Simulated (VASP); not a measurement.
VASP runs on Y (space group P6_3/mmc) share one base input (PBE GGA, plane waves, VASP's PBE PAW potentials (set 64)) and change the settings named in each case.

INCAR:
```
ALGO = Normal
EDIFF = 1E-6
ENCUT = 300
GGA = PE
ISIF = 2
ISMEAR = 1
LASPH = .TRUE.
LCHARG = .FALSE.
LMAXMIX = 4
LREAL = .FALSE.
LWAVE = .FALSE.
NELM = 100
PREC = Accurate
SIGMA = 0.2
SYSTEM = Y
```

**POSCAR**
```
Y
1
    3.5661790000     0.0000000000     0.0000000000
   -1.7830900000     3.0884020000     0.0000000000
    0.0000000000     0.0000000000    11.4742050000
Y
4
Direct
  0.0000000000   0.0000000000   0.0000000000
  0.0000000000   0.0000000000   0.5000000000
  0.3333330000   0.6666670000   0.2500000000
  0.6666670000   0.3333330000   0.7500000000
```

File KPOINTS:
```
Automatic mesh
0
Gamma
14 14 4
0 0 0
```

POTCAR, in this order: Y_sv (PBE.64 set). Program: vasp_std.

```csv
change,E(σ→0) (eV/atom),pressure (GPa),−TS (eV)
base run,-6.4201,0.75,0.0009
ENCUT = 390,-6.4225,?,0.0009
EDIFF = 1E-02,-6.4200,1.97,0.0009
KPOINTS 6×6×2 Γ-centred mesh,-6.4243,0.60,-0.0083
"SIGMA = 0.1, KPOINTS 17×17×5 Γ-centred mesh",-6.4202,0.76,0.0000
NBANDS = 26,-6.4201,0.75,0.0009
```

Q: What belongs in the gaps?

A: 
- ENCUT = 390, pressure (GPa): 0.94

Energies of different potentials or functionals have different zeros.

Left out are runs that ran out of time, are held back, or changed the cell or the kind of run, fixed moments of cells without a moment, rows past the twelfth, gaps on odd meshes, pressures of charged cells and columns that move by less than the noise.

The structure was generated: Y was put into an ordered model structure, which need not be its known phase. The cell was not relaxed at this level, its lattice was scaled by up to 2.5 %. VASP warned that the highest band is occupied, so more bands are needed.
